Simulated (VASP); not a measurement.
# HfBe (Fm-3m) in VASP: a series of runs, part 2 of 2

VASP 6.6.1.

## Step 4: Single point, RPBE

Contents of INCAR:

```
SYSTEM = HfBe
PREC = Accurate
ENCUT = 520
EDIFF = 1E-6
ISMEAR = -1
SIGMA = 0.1
LREAL = .False.
LASPH = .True.
NELM = 60
ALGO = Normal
ISIF = 2
LWAVE = .False.
LCHARG = .False.
GGA = RP
NBANDS = 13
```

Contents of KPOINTS:

```
Automatic mesh
0
Gamma
  6 6 6
  0 0 0
```

Contents of POSCAR:

```
HfBe
1.0
    0.0000000000      2.3845950000      2.3845950000
    2.3845950000      0.0000000000      2.3845950000
    2.3845950000      2.3845950000      0.0000000000
Hf Be
1 1
Direct
    0.5000000000      0.5000000000      0.5000000000
    0.0000000000      0.0000000000      0.0000000000
```

Potentials or basis: VASP PAW PBE potentials, release 64 (Hf_pv, Be).

Started as:

```sh
> cat potpaw_PBE.64/Hf_pv/POTCAR potpaw_PBE.64/Be/POTCAR > POTCAR
> mpirun -np 1 vasp_std > vasp.out
```

OUTCAR:

```text
SYSTEM = HfBe
   PREC = Accurate
   ENCUT = 520
   EDIFF = 1E-6
   ISMEAR = -1
   LREAL = .False.
   LASPH = .True.
   NELM = 60
   ISIF = 2
   GGA = RP

 ion  position               nearest neighbor table
   1  0.500  0.500  0.500-   2 2.38   2 2.38   2 2.38   2 2.38   2 2.38   2 2.38
   2  0.000  0.000  0.000-   1 2.38   1 2.38   1 2.38   1 2.38   1 2.38   1 2.38

  LATTYP: Found a face centered cubic cell.
 ALAT       =     4.7691900000

  Lattice vectors:

 A1 = (   0.0000000000,   2.3845950000,   2.3845950000)
 A2 = (   2.3845950000,   0.0000000000,   2.3845950000)
 A3 = (   2.3845950000,   2.3845950000,   0.0000000000)

Analysis of symmetry for initial positions (statically):
=====================================================================
 Subroutine PRICEL returns:
 Original cell was already a primitive cell.

 Routine SETGRP: Setting up the symmetry group for a
 face centered cubic supercell.

 Subroutine GETGRP returns: Found 48 space group operations
 (whereof 48 operations were pure point group operations)
 out of a pool of 48 trial point group operations.

The static configuration has the point symmetry O_h .

[... 164 lines left out ...]
      4      -2.6329      2.00000
      5       6.9135      0.00000
      6       6.9135      0.00000
      7       6.9135      0.00000
      8       8.7136      0.00000
      9       8.7136      0.00000
     10      11.2935      0.00000
     11      11.2935      0.00000
     12      11.2935      0.00000
     13      15.9469      0.00000
[... 226 lines left out ...]
  band No.  band energies     occupation
      1     -24.3013      2.00000
      2     -24.1589      2.00000
      3     -24.0849      2.00000
      4       1.8688      2.00000
      5       3.9336      1.99999
      6       4.2889      1.99980
      7       5.5751      0.04994
      8       9.9664      0.00000
      9      11.6904      0.00000
     10      11.8857      0.00000
     11      11.9888      0.00000
     12      15.4970      0.00000
     13      19.6840      0.00000

------------------------ aborting loop because EDIFF is reached ----------------------------------------

  FORCE on cell =-STRESS in cart. coord.  units (eV):
  Direction    XX          YY          ZZ          XY          YZ          ZX
  --------------------------------------------------------------------------------------
  -------------------------------------------------------------------------------------
  Total        5.9453723      5.9453723      5.9453723     -0.0000000     -0.0000000     -0.0000000
  in kB      351.2495331    351.2495331    351.2495331     -0.0000000     -0.0000000     -0.0000000
  external PRESSURE =     351.2495331 kB  Pullay stress =       0.0000000 kB

 VOLUME and BASIS-vectors are now :
 -----------------------------------------------------------------------------
  energy-cutoff  :      520.00
  volume of cell :       27.12
      direct lattice vectors                 reciprocal lattice vectors
     0.000000000  2.384595000  2.384595000    -0.209679212  0.209679212  0.209679212
     2.384595000  0.000000000  2.384595000     0.209679212 -0.209679212  0.209679212
     2.384595000  2.384595000  0.000000000     0.209679212  0.209679212 -0.209679212

 POSITION                                       TOTAL-FORCE (eV/Angst)
 -----------------------------------------------------------------------------------
      2.38460      2.38460      2.38460        -0.000000      0.000000      0.000000
      0.00000      0.00000      0.00000         0.000000     -0.000000     -0.000000
 -----------------------------------------------------------------------------------
    total drift:                                0.000000      0.000000      0.000000

  FREE ENERGIE OF THE ION-ELECTRON SYSTEM (eV)
  ---------------------------------------------------
  free  energy   TOTEN  =       -11.6911885824 eV

  energy  without entropy=      -11.6306131372  energy(sigma->0) =      -11.66090086
```

stdout:

```text
POSCAR found type information on POSCAR HfBe
 POSCAR found :  2 types and       2 ions
 scaLAPACK will be used
 -----------------------------------------------------------------------------
|                                                                             |
|                                                                             |
|     You enforced a specific xc type in the INCAR file but a different       |
|     I HOPE YOU KNOW WHAT YOU ARE DOING!                                     |
|                                                                             |
 -----------------------------------------------------------------------------

 LDA part: xc-table for (Slater+PW92), standard interpolation
 POSCAR, INCAR and KPOINTS ok, starting setup
 FFT: planning ... GRIDC
 FFT: planning ... GRID_SOFT
 FFT: planning ... GRID
 WAVECAR not read
 entering main loop
```

Wall time 4.8 s (1 thread of Intel Xeon Platinum 8559C (Emerald Rapids), shared host); peak memory 0.15 GiB.

Results:

* Free energy: -11.6912 eV
* Pressure: 35.1 GPa
* Band gap on the k mesh: none (metal or under the smearing width)

Levels at points of the mesh, in eV from the Fermi level:
```tsv
k point	band 2	band 3	band 4	band 5	band 6	band 7	band 8	band 9	band 10	band 11
(0.00, 0.00, 0.00)	-29.11	-29.11	-7.84	1.70	1.70	1.70	3.50	3.50	6.08	6.08
(0.50, 0.00, 0.00)	-29.17	-29.17	-4.54	-1.52	-0.57	-0.57	5.70	5.70	7.01	9.24
(0.50, 0.50, 0.00)	-29.30	-29.30	-4.10	-1.30	-0.60	3.63	3.63	5.31	6.77	6.77
```

Caveat: the k mesh is coarse (spacing up to 0.38 Å⁻¹), so the values aren't converged; the pressure on the cell as given is tens of GPa; the PAW data sets were made with another functional, which shifts forces and pressure a little.

## Step 5: Overview

```csv
level,spin,smearing,gap on the mesh (eV),pressure (GPa)
PBE,off,fermi-dirac 0.1 eV,none,31.9
PBE,"non-collinear, zero start, SOC",methfessel-paxton 0.1 eV,-,31.2
RPBE,off,fermi-dirac 0.1 eV,none,35.1
```

Alike in all rows: task single point; potentials or basis VASP PAW PBE potentials, release 64 (Hf_pv, Be); cell as given; k mesh 6 × 6 × 6; cutoff (eV) 520; the mesh is coarse, so values aren't converged.

Caveats: all runs use coarse meshes; the pressure on the cell as given is tens of GPa; the PAW data sets were made with another functional, which shifts forces and pressure a little (some runs).

Total energies depend on the potentials used, so only differences within one code and one set of settings carry meaning.
